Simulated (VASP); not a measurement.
# 1T-SnS2 monolayer and its bilayer, part 2 of 8

What are the lattice, gap and band positions of 1T-SnS2 monolayer, and what does a second sheet change?

VASP 6.6.1, plane waves and PAW; the level of theory is named at each step.

So far: The structure; Relaxing the monolayer.

### 2. Relaxing the monolayer (continued)

Level of this step: r2SCAN with rVV10; plane waves and PAW (Sn, S) (VASP).

Parts of OUTCAR (step 2):

```text
ion  position               nearest neighbor table
   1  0.000  0.000  0.500-   2 2.61   3 2.61   2 2.61   3 2.61   3 2.61   2 2.61
   2  0.333  0.667  0.432-   1 2.61   1 2.61   1 2.61
   3  0.667  0.333  0.568-   1 2.61   1 2.61   1 2.61

  LATTYP: Found a hexagonal cell.
 ALAT       =     3.7000000000
 C/A-ratio  =     5.9459459459

 Subroutine GETGRP returns: Found 12 space group operations
 (whereof 12 operations were pure point group operations)

The static configuration has the point symmetry D_3d.

 Found     12 irreducible k-points:

   k-points           NKPTS =     12   k-points in BZ     NKDIM =     12   number of bands    NBANDS=     14

   dimension x,y,z NGX =    18 NGY =   18 NGZ =  108
   dimension x,y,z NGXF=    36 NGYF=   36 NGZF=  216

   ENCUT  =  350.0 eV  25.72 Ry    5.07 a.u.   5.64  5.64 33.56*2*pi/ulx,y,z

   NELECT =      16.0000    total number of electrons

 k-points in reciprocal lattice and weights: Automatic mesh
   0.00000000  0.00000000  0.00000000       0.012
   0.11111111 -0.00000000  0.00000000       0.074
   0.22222222 -0.00000000  0.00000000       0.074
   0.33333333 -0.00000000  0.00000000       0.074
   0.44444444 -0.00000000  0.00000000       0.074
   0.11111111  0.11111111  0.00000000       0.074
   0.22222222  0.11111111  0.00000000       0.148
   0.33333333  0.11111111  0.00000000       0.148
   0.44444444  0.11111111  0.00000000       0.074
   0.22222222  0.22222222  0.00000000       0.074
   0.33333333  0.22222222  0.00000000       0.148
   0.33333333  0.33333333  0.00000000       0.025

 dipolmoment           0.000000      0.000000      0.000000 electrons x Angstroem

 average (electrostatic) potential at core
       1 -56.6718       2 -97.3758       3 -97.3758

 E-fermi :  -4.2043

 k-point     1 :       0.0000    0.0000    0.0000
  band No.  band energies     occupation
    ...
      4      -5.2196      2.00000
      5      -4.8530      2.00000
      6      -4.8530      2.00000
      7      -4.4514      2.00000
      8      -4.4514      2.00000
      9      -1.3362      0.00000
     10       0.0617      0.00000
     11       1.6055      0.00000
     12       1.6055      0.00000
     13       2.6886      0.00000
    ...

 k-point     2 :       0.1111   -0.0000    0.0000
  band No.  band energies     occupation
    ...
      4      -5.8041      2.00000
      5      -5.2351      2.00000
      6      -5.1506      2.00000
      7      -4.9506      2.00000
      8      -4.3528      2.00000
      9      -0.9384      0.00000
     10       0.6670      0.00000
     11       1.5432      0.00000
     12       1.9251      0.00000
     13       2.9124      0.00000
    ...

 k-point     3 :       0.2222   -0.0000    0.0000
  band No.  band energies     occupation
    ...
      4      -7.2109      2.00000
      5      -5.9091      2.00000
      6      -5.8490      2.00000
      7      -5.0050      2.00000
      8      -4.3845      2.00000
      9      -1.1361      0.00000
     10       1.1552      0.00000
     11       2.3824      0.00000
     12       2.5516      0.00000
     13       3.2307      0.00000
    ...

  Total        0.0189610      0.0189610     -0.0084894     -0.0000000      0.0000000      0.0000000
  in kB        0.1196263      0.1196263     -0.0535602     -0.0000000      0.0000000      0.0000000
  external PRESSURE =       0.0618975 kB  Pullay stress =       0.0000000 kB

  energy-cutoff  :      350.00
  volume of cell :      253.95
      direct lattice vectors                 reciprocal lattice vectors
     3.650865275  0.000000000  0.000000000     0.273907670  0.158140667  0.000000000
    -1.825432638  3.161742074  0.000000000    -0.000000000  0.316281334  0.000000000
     0.000000000  0.000000000 22.000000000     0.000000000  0.000000000  0.045454545

 POSITION                                       TOTAL-FORCE (eV/Angst)
 -----------------------------------------------------------------------------------
      0.00000      0.00000     11.00000        -0.000000      0.000000      0.000000
     -0.00000      2.10783      9.53325         0.000000      0.000000     -0.001577
      1.82543      1.05391     12.46675        -0.000000     -0.000000      0.001577
 -----------------------------------------------------------------------------------
    total drift:                               -0.000000     -0.000000      0.000000

  FREE ENERGIE OF THE ION-ELECTRON SYSTEM (eV)
  ---------------------------------------------------
  free  energy   TOTEN  =       -41.5807407518 eV

  energy  without entropy=      -41.5807407518  energy(sigma->0) =      -41.58074075

 reached required accuracy - stopping structural energy minimisation

 vacuum level on the upper side and lower side of the slab         2.644         2.644

 total charge
# of ion       s       p       d       tot
------------------------------------------
    1        1.178   1.554   0.421   3.152
    2        1.350   2.365   0.000   3.716
    3        1.350   2.365   0.000   3.716
--------------------------------------------------
tot          3.879   6.285   0.421  10.584

[... 3 further parts left out ...]
```

CONTCAR:

```
SnS2
   1.00000000000000
     3.6508652751532544    0.0000000000000000    0.0000000000000000
    -1.8254326375766272    3.1617420740748572    0.0000000000000000
     0.0000000000000000    0.0000000000000000   22.0000000000000000
  Sn              S
     1     2
Direct
     0.0000000000000000    0.0000000000000000    0.5000000000000000
     0.3333333332999970    0.6666666667000030    0.4333297515745408
     0.6666666667000030    0.3333333332999970    0.5666702484254592
```

The gap is read on the k-mesh alone, so it is an upper bound where the band edges lie off the mesh. The PAW data sets were made with PBE, which is usual practice but a small mismatch for other functionals. The data set Sn keeps the semicore shell frozen, which is cheaper and a little less accurate. The run keeps the 12 symmetry operations of its start, so it cannot find a distortion of lower symmetry.

The steps of the relaxation:

| step | energy less that of the first step (eV) | largest force (eV/Å) | pressure (GPa) | volume (Å³) |
| --- | --- | --- | --- | --- |
| 1 | 0.0000 | 0.5504 | -1.00 | 260.83 |
| 2 | -0.0362 | 0.0262 | 0.22 | 250.12 |
| 3 | -0.0382 | 0.1289 | -0.03 | 252.02 |
| 4 | -0.0396 | 0.0853 | -0.02 | 252.66 |
| 5 | -0.0407 | 0.0016 | 0.01 | 253.95 |

| cell as run | before | after | change |
| --- | --- | --- | --- |
| a (Å) | 3.700 | 3.651 | -1.3 % |
| b (Å) | 3.700 | 3.651 | -1.3 % |

The atoms that moved most (Å, along periodic axes as changes of fractional coordinates times the final cell, across vacuum about the mean position):

| atom | dx | dy | dz | length |
| --- | --- | --- | --- | --- |
| S2 | 0.000 | 0.000 | 0.033 | 0.033 |
| S3 | 0.000 | 0.000 | -0.033 | 0.033 |

The relaxed structure:

```
Sn S
1.0
     3.65087    0.00000    0.00000
    -1.82543    3.16174    0.00000
     0.00000    0.00000   22.00000
Sn S
1 2
Direct
  0.00000 0.00000 0.50000
  0.33333 0.66667 0.43333
  0.66667 0.33333 0.56667
```

This step gave:

| Property | Result |
| --- | --- |
| electronic steps | 55 |
| electrons | 16 |
| free energy (TOTEN) | -41.58 eV |
| Fermi energy | -4.204 eV |
| metallic | no |
| dipole moment | 0, 0, 0 e·Å |
| gap on the k-mesh | 2.022 eV |
| least direct gap on the k-mesh | 2.266 eV |

The run ended after 5 ionic steps, 0.041 eV below its first step, once forces and stress met EDIFFG = -0.015.

### 3. A second relaxation

The plane waves were chosen for the start cell, so the relaxation is repeated from its end.

Contents of INCAR:

```
SYSTEM = SnS2
PREC = Normal
ENCUT = 350
EDIFF = 1E-06
NELM = 120
ISMEAR = 0
SIGMA = 0.03
LREAL = .FALSE.
ALGO = Normal
METAGGA = R2SCAN
LUSE_VDW = .TRUE.
IVDW_NL = 2
BPARAM = 11.95
CPARAM = 0.0093
LASPH = .TRUE.
NBANDS = 14
LORBIT = 11
LWAVE = .FALSE.
LCHARG = .FALSE.
KPAR = 4
IBRION = 2
NSW = 30
ISIF = 3
EDIFFG = -0.015
POTIM = 0.4
IDIPOL = 3
LDIPOL = .TRUE.
DIPOL = 0.5 0.5 0.5
LATTICE_CONSTRAINTS = .TRUE. .TRUE. .FALSE.
```

Contents of POSCAR:

```
SnS2
1.0
    3.6508652752      0.0000000000      0.0000000000
   -1.8254326376      3.1617420741      0.0000000000
    0.0000000000      0.0000000000     22.0000000000
Sn S
1 2
Direct
    0.0000000000      0.0000000000      0.5000000000
    0.3333333333      0.6666666667      0.4333297516
    0.6666666667      0.3333333333      0.5666702484
```

Contents of KPOINTS:

```
Automatic mesh
0
Gamma
9 9 1
0 0 0
```

Potentials, in the order of the species: Sn and S (PBE family, release 64).

Started as:

```console
$ mpirun -np 4 vasp_std
```

The program printed:

```text
[banner, memory and clock lines left out]
running    4 mpi-ranks, on    1 nodes
 distrk:  each k-point on    1 cores,    4 groups
 distr:  one band on    1 cores,    1 groups

 POSCAR found type information on POSCAR SnS
 POSCAR found :  2 types and       3 ions
 [... a notice as in an earlier step ...]

 [... a notice as in an earlier step ...]

 LDA part: xc-table for (None), standard interpolation
 POSCAR, INCAR and KPOINTS ok, starting setup
 FFT: planning ... GRIDC
 FFT: planning ... GRID_SOFT
 FFT: planning ... GRID
 WAVECAR not read
 entering main loop
       N       E                     dE             d eps       ncg     rms          rms(c)
Total rVV10 correction in eV:      0.6413961    24.7213045
Total rVV10 correction in eV:      0.6413961    24.7213045
Total rVV10 correction in eV:      0.6413961    24.7213045
Total rVV10 correction in eV:      0.6413961    24.7213045
DAV:   1     0.773445362070E+02    0.77345E+02   -0.39930E+03   336   0.584E+02
DAV:   2    -0.303250902592E+02   -0.10767E+03   -0.99198E+02   576   0.136E+02
DAV:   3    -0.443542082512E+02   -0.14029E+02   -0.13791E+02   414   0.593E+01
DAV:   4    -0.447217258088E+02   -0.36752E+00   -0.36623E+00   464   0.119E+01
DAV:   5    -0.447309921321E+02   -0.92663E-02   -0.92652E-02   444   0.197E+00    0.848E+00
Total rVV10 correction in eV:      0.6508438    24.7216960
Total rVV10 correction in eV:      0.6508438    24.7216960
Total rVV10 correction in eV:      0.6508438    24.7216960
Total rVV10 correction in eV:      0.6508438    24.7216960
DAV:   6    -0.415900901585E+02    0.31409E+01   -0.11706E+00   456   0.701E+00    0.711E+00
Total rVV10 correction in eV:      0.6606667    24.7213372
Total rVV10 correction in eV:      0.6606667    24.7213372
Total rVV10 correction in eV:      0.6606667    24.7213372
Total rVV10 correction in eV:      0.6606667    24.7213372
DAV:   7    -0.415871285640E+02    0.29616E-02   -0.41976E-01   456   0.369E+00    0.983E-01
Total rVV10 correction in eV:      0.6595695    24.7213731
Total rVV10 correction in eV:      0.6595695    24.7213731
Total rVV10 correction in eV:      0.6595695    24.7213731
Total rVV10 correction in eV:      0.6595695    24.7213731
DAV:   8    -0.415786488799E+02    0.84797E-02   -0.32587E-02   396   0.118E+00    0.982E-01
Total rVV10 correction in eV:      0.6610413    24.7212968
Total rVV10 correction in eV:      0.6610413    24.7212968
Total rVV10 correction in eV:      0.6610413    24.7212968
Total rVV10 correction in eV:      0.6610413    24.7212968
DAV:   9    -0.415799897583E+02   -0.13409E-02   -0.34436E-03   420   0.404E-01    0.879E-02
Total rVV10 correction in eV:      0.6613234    24.7212941
Total rVV10 correction in eV:      0.6613234    24.7212941
Total rVV10 correction in eV:      0.6613234    24.7212941
Total rVV10 correction in eV:      0.6613234    24.7212941
DAV:  10    -0.415801056316E+02   -0.11587E-03   -0.17885E-04   462   0.958E-02    0.813E-02
Total rVV10 correction in eV:      0.6617114    24.7213046
Total rVV10 correction in eV:      0.6617114    24.7213046
Total rVV10 correction in eV:      0.6617114    24.7213046
Total rVV10 correction in eV:      0.6617114    24.7213046
DAV:  11    -0.415802977884E+02   -0.19216E-03   -0.14743E-04   384   0.837E-02    0.438E-02
Total rVV10 correction in eV:      0.6618231    24.7213076
Total rVV10 correction in eV:      0.6618231    24.7213076
Total rVV10 correction in eV:      0.6618231    24.7213076
Total rVV10 correction in eV:      0.6618231    24.7213076
DAV:  12    -0.415803251496E+02   -0.27361E-04   -0.78397E-06   408   0.259E-02    0.215E-02
Total rVV10 correction in eV:      0.6619569    24.7213099
Total rVV10 correction in eV:      0.6619569    24.7213099
Total rVV10 correction in eV:      0.6619569    24.7213099
Total rVV10 correction in eV:      0.6619569    24.7213099
DAV:  13    -0.415804068535E+02   -0.81704E-04   -0.11671E-05   420   0.240E-02    0.142E-02
Total rVV10 correction in eV:      0.6619799    24.7213094
Total rVV10 correction in eV:      0.6619799    24.7213094
Total rVV10 correction in eV:      0.6619799    24.7213094
Total rVV10 correction in eV:      0.6619799    24.7213094
DAV:  14    -0.415804249616E+02   -0.18108E-04   -0.15682E-06   442   0.119E-02    0.401E-03
Total rVV10 correction in eV:      0.6620005    24.7213058
Total rVV10 correction in eV:      0.6620005    24.7213058
Total rVV10 correction in eV:      0.6620005    24.7213058
Total rVV10 correction in eV:      0.6620005    24.7213058
DAV:  15    -0.415804531521E+02   -0.28191E-04   -0.11907E-06   384   0.835E-03    0.491E-03
Total rVV10 correction in eV:      0.6620454    24.7213008
Total rVV10 correction in eV:      0.6620454    24.7213008
Total rVV10 correction in eV:      0.6620454    24.7213008
Total rVV10 correction in eV:      0.6620454    24.7213008
DAV:  16    -0.415805349513E+02   -0.81799E-04   -0.11954E-05   414   0.168E-02    0.544E-03
Total rVV10 correction in eV:      0.6620410    24.7213009
Total rVV10 correction in eV:      0.6620410    24.7213009
Total rVV10 correction in eV:      0.6620410    24.7213009
Total rVV10 correction in eV:      0.6620410    24.7213009
DAV:  17    -0.415805404462E+02   -0.54949E-05   -0.63552E-07   404   0.641E-03    0.284E-03
Total rVV10 correction in eV:      0.6620333    24.7213044
Total rVV10 correction in eV:      0.6620333    24.7213044
Total rVV10 correction in eV:      0.6620333    24.7213044
Total rVV10 correction in eV:      0.6620333    24.7213044
DAV:  18    -0.415805442556E+02   -0.38095E-05   -0.17796E-06   396   0.146E-02    0.152E-03
Total rVV10 correction in eV:      0.6620332    24.7213047
Total rVV10 correction in eV:      0.6620332    24.7213047
Total rVV10 correction in eV:      0.6620332    24.7213047
Total rVV10 correction in eV:      0.6620332    24.7213047
DAV:  19    -0.415805423398E+02    0.19158E-05   -0.16675E-06   468   0.147E-02    0.152E-03
Total rVV10 correction in eV:      0.6620309    24.7213062
Total rVV10 correction in eV:      0.6620309    24.7213062
Total rVV10 correction in eV:      0.6620309    24.7213062
Total rVV10 correction in eV:      0.6620309    24.7213062
DAV:  20    -0.415805434948E+02   -0.11550E-05   -0.48942E-07   270   0.715E-03    0.168E-04
Total rVV10 correction in eV:      0.6620270    24.7213103
Total rVV10 correction in eV:      0.6620270    24.7213103
Total rVV10 correction in eV:      0.6620270    24.7213103
Total rVV10 correction in eV:      0.6620270    24.7213103
DAV:  21    -0.415805416375E+02    0.18574E-05   -0.20161E-07   342   0.456E-03    0.564E-04
Total rVV10 correction in eV:      0.6620262    24.7213115
Total rVV10 correction in eV:      0.6620262    24.7213115
Total rVV10 correction in eV:      0.6620262    24.7213115
Total rVV10 correction in eV:      0.6620262    24.7213115
DAV:  22    -0.415805410263E+02    0.61115E-06   -0.60956E-08   318   0.251E-03
Total rVV10 correction in eV:      0.6620254    24.7213128
Total rVV10 correction in eV:      0.6620254    24.7213128
Total rVV10 correction in eV:      0.6620254    24.7213128
Total rVV10 correction in eV:      0.6620254    24.7213128
Total rVV10 correction in eV:      0.6620255    24.7213137
Total rVV10 correction in eV:      0.6620255    24.7213137
Total rVV10 correction in eV:      0.6620255    24.7213137
Total rVV10 correction in eV:      0.6620255    24.7213137
   1 F= -.41580541E+02 E0= -.41580541E+02  d E =-.415805E+02
 curvature:   0.00 expect dE= 0.000E+00 dE for cont linesearch  0.000E+00
 trial: gam= 0.00000 g(F)=  0.862E-07 g(S)=  0.662E-05 ort = 0.000E+00 (trialstep = 0.100E+01)
 search vector abs. value=  0.670E-05
 reached required accuracy - stopping structural energy minimisation
```

Run time: 59 s. Hardware: 4 MPI ranks of Intel Xeon 6975P-C (Granite Rapids), shared host; peak memory 1.3 GiB; 3.6 min of CPU time.

OUTCAR, selected parts (step 3):

```text
  LATTYP: Found a hexagonal cell.
 ALAT       =     3.6508652752
 C/A-ratio  =     6.0259687339

The static configuration has the point symmetry D_3d.

 Found     12 irreducible k-points:

   ENCUT  =  350.0 eV  25.72 Ry    5.07 a.u.   5.57  5.57 33.56*2*pi/ulx,y,z

   NELECT =      16.0000    total number of electrons

 E-fermi :  -4.2164

 k-point     1 :       0.0000    0.0000    0.0000
  band No.  band energies     occupation
    ...
      4      -5.2237      2.00000
      5      -4.8575      2.00000
      6      -4.8574      2.00000
      7      -4.4559      2.00000
      8      -4.4558      2.00000
      9      -1.3404      0.00000
     10       0.0575      0.00000
     11       1.6014      0.00000
     12       1.6014      0.00000
     13       2.6672      0.00000
    ...

 k-point     2 :       0.1111    0.0000    0.0000
  band No.  band energies     occupation
    ...
      4      -5.8084      2.00000
      5      -5.2395      2.00000
      6      -5.1546      2.00000
      7      -4.9550      2.00000
      8      -4.3573      2.00000
      9      -0.9426      0.00000
     10       0.6627      0.00000
     11       1.5379      0.00000
     12       1.9210      0.00000
     13       2.8829      0.00000
    ...

  Total        0.0160352      0.0160352     -0.0045359      0.0000000      0.0000000     -0.0000000
  in kB        0.1011675      0.1011675     -0.0286171      0.0000000      0.0000000     -0.0000000
  external PRESSURE =       0.0579060 kB  Pullay stress =       0.0000000 kB

  energy-cutoff  :      350.00
  volume of cell :      253.95
      direct lattice vectors                 reciprocal lattice vectors
     3.650865275  0.000000000  0.000000000     0.273907670  0.158140667  0.000000000
    -1.825432638  3.161742074  0.000000000     0.000000000  0.316281334  0.000000000
     0.000000000  0.000000000 22.000000000     0.000000000  0.000000000  0.045454545

 POSITION                                       TOTAL-FORCE (eV/Angst)
 -----------------------------------------------------------------------------------
      0.00000      0.00000     11.00000         0.000000      0.000000      0.000000
     -0.00000      2.10783      9.53325         0.000000     -0.000000     -0.001057
      1.82543      1.05391     12.46675        -0.000000      0.000000      0.001057
 -----------------------------------------------------------------------------------
    total drift:                                0.000000      0.000000     -0.000000

  FREE ENERGIE OF THE ION-ELECTRON SYSTEM (eV)
  ---------------------------------------------------
  free  energy   TOTEN  =       -41.5805410263 eV

  energy  without entropy=      -41.5805410263  energy(sigma->0) =      -41.58054103

 vacuum level on the upper side and lower side of the slab         2.799         2.799

[... 6 parts as in an earlier step ...]

[... 7 further parts left out ...]
```

Little changed from the start: no atom moved by 0.005 Å and no cell edge by 0.1 %.

This step gave:

- electronic steps: 22
- Fermi energy: -4.216 eV

The start already met the threshold, so nothing moved.

[end of part 2 of 8]

[Lines on the potential files, build, host, timing and source positions are cut from VASP's logs without a mark.]

[Logs are printed without paths, hosts, clocks, repeated set-up lines and the standing remarks that a program may print on its own settings, such as how far it seeks lower states.]

[Hosts, paths, dates, database ids (printed as entryN), source tags and the programs' standing remarks are cut or masked in the printed files.]

[Runs that stopped without an error message from VASP are left out.]

[In band tables of VASP the shares of atoms and orbitals are scaled to a sum of 1 inside the atoms' spheres.]
